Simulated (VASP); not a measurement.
A 71-atom supercell of AlN (wurtzite) holds Ge on the Al site with a neighbouring N vacancy in charge state -1. It is relaxed twice, with the total moment held at 1 and at 3 μB. Method: PBE GGA, VASP's PBE PAW potentials (set 64) (plane waves; VASP). Numerical set-up: PREC = Normal, LREAL = Auto, ISYM = 0, NELECT = 285.0, EDIFF = 1E-5, 400 eV cut-off, 1×1×1 Γ-centred mesh, Gaussian smearing of 0.050 eV, potentials Al N Ge.

The cell is charged, with a uniform compensating background. The supercell is sampled at Γ alone, which is coarse: total energies, pressure and levels can be off, energies of defects by several tenths of an eV.

Problem. Which spin state lies lower, and by how much?

Solution. The state with 1 μB lies lower, by 0.39 eV.

The cell is a supercell with a defect, built from AlN (wurtzite).
